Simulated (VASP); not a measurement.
These are r2SCAN meta-GGA, VASP's PBE PAW potentials (set 64) (plane waves; VASP) values and carry that method's errors.

Input for VASP

### KPOINTS
```
kpoints
0
G
  9 9 9
0 0 0
```

POSCAR:
```
Al2Os
1
   -1.5776650000     1.5776650000     4.1512700000
    1.5776650000    -1.5776650000     4.1512700000
    1.5776650000     1.5776650000    -4.1512700000
Al Os
2 1
Direct
  0.3386700000   0.3386700000   0.0000000000
  0.6613300000   0.6613300000   0.0000000000
  0.0000000000   0.0000000000   0.0000000000
```

INCAR:
```
LCHARG  =  .FALSE.
EDIFFG  =  -0.02   ! ionic stop
ENCUT  =  400   ! plane-wave cut-off (eV)
PREC  =  Accurate
LMAXMIX  =  6   ! l cut-off of mixed one-centre charges
LREAL  =  .FALSE.   ! projection in real space or not
NSW  =  60
ISIF  =  3   ! ions, shape and volume
METAGGA  =  R2SCAN
ALGO  =  Normal
IBRION  =  2
NELM  =  100
LWAVE  =  .FALSE.
LASPH  =  .TRUE.   ! aspherical one-centre terms
SYSTEM  =  Al2Os
LMIXTAU  =  .TRUE.
SIGMA  =  0.05
EDIFF  =  1E-6   ! SCF stop (eV)
ISMEAR  =  0   ! Gaussian
```

POTCAR, in this order: Al Os (PBE.64 set). Program: vasp_std.

**Question.** What will the output report for the number of irreducible k-points (NKPTS), number of bands (NBANDS), largest plane-wave count, number of space-group operations, FFT grid (NGX, NGY, NGZ)?

**Answer.** 
```
Quantity                                      Result
--------------------------------------  ------------
number of irreducible k-points (NKPTS)            75
number of bands (NBANDS)                          11
largest plane-wave count                         769
number of space-group operations                  16
FFT grid (NGX, NGY, NGZ)                32 × 32 × 32
```

The structure comes from a computed database's Al2Os entry (I4/mmm); how it stands against other phases isn't given here. The run relaxes ions and cell from that entry's structure; it stopped after one ionic step, as the forces were already below the limit.
